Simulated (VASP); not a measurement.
OSZICAR of a VASP run on Li2Se (antifluorite):

File OSZICAR:
```
       N       E                     dE             d eps       ncg     rms          rms(c)
DAV:   1     0.387668871935E+02    0.38767E+02   -0.56895E+03   400   0.119E+03
DAV:   2    -0.529594973025E+01   -0.44063E+02   -0.42685E+02   502   0.198E+02
DAV:   3    -0.109954770416E+02   -0.56995E+01   -0.56835E+01   692   0.557E+01
DAV:   4    -0.112077024356E+02   -0.21223E+00   -0.21206E+00   590   0.118E+01
DAV:   5    -0.112103893046E+02   -0.26869E-02   -0.26866E-02   586   0.122E+00    0.285E+00
DAV:   6    -0.110455879271E+02    0.16480E+00   -0.27487E-01   428   0.238E+00    0.182E+00
DAV:   7    -0.110299467411E+02    0.15641E-01   -0.15390E-01   546   0.194E+00    0.748E-01
DAV:   8    -0.110362189342E+02   -0.62722E-02   -0.18723E-02   504   0.958E-01    0.200E-01
DAV:   9    -0.110362684032E+02   -0.49469E-04   -0.98208E-04   534   0.185E-01    0.926E-02
DAV:  10    -0.110365084129E+02   -0.24001E-03   -0.43974E-04   440   0.137E-01    0.323E-02
DAV:  11    -0.110365118918E+02   -0.34790E-05   -0.16213E-05   554   0.323E-02    0.942E-03
DAV:  12    -0.110365163145E+02   -0.44227E-05   -0.47112E-06   440   0.164E-02    0.176E-03
DAV:  13    -0.110365161767E+02    0.13784E-06   -0.11754E-07   622   0.363E-03    0.106E-03
DAV:  14    -0.110365159346E+02    0.24208E-06   -0.29073E-08   256   0.195E-03    0.270E-04
DAV:  15    -0.110365159675E+02   -0.32915E-07   -0.14396E-08   216   0.117E-03
   1 F= -.11683884E+02 E0= -.11683884E+02  d E =-.526455E-13
```

**Question.** Which electronic solver shows in the log?

**Answer.** It is blocked Davidson (ALGO = Normal, or the opening steps of other solvers). The INCAR had ALGO = Normal.

**Question.** Can the final energy be trusted as converged?

**Answer.** The run converged. It stopped with EDIFF = 1E-7, NELM = 100 (PBE GGA with D3 dispersion (zero damping), plane waves, VASP's PBE PAW potentials (set 64)).

The compound is Li2Se in the antifluorite structure. This cell is one point of a volume scan, at 0.94 of the reference volume.
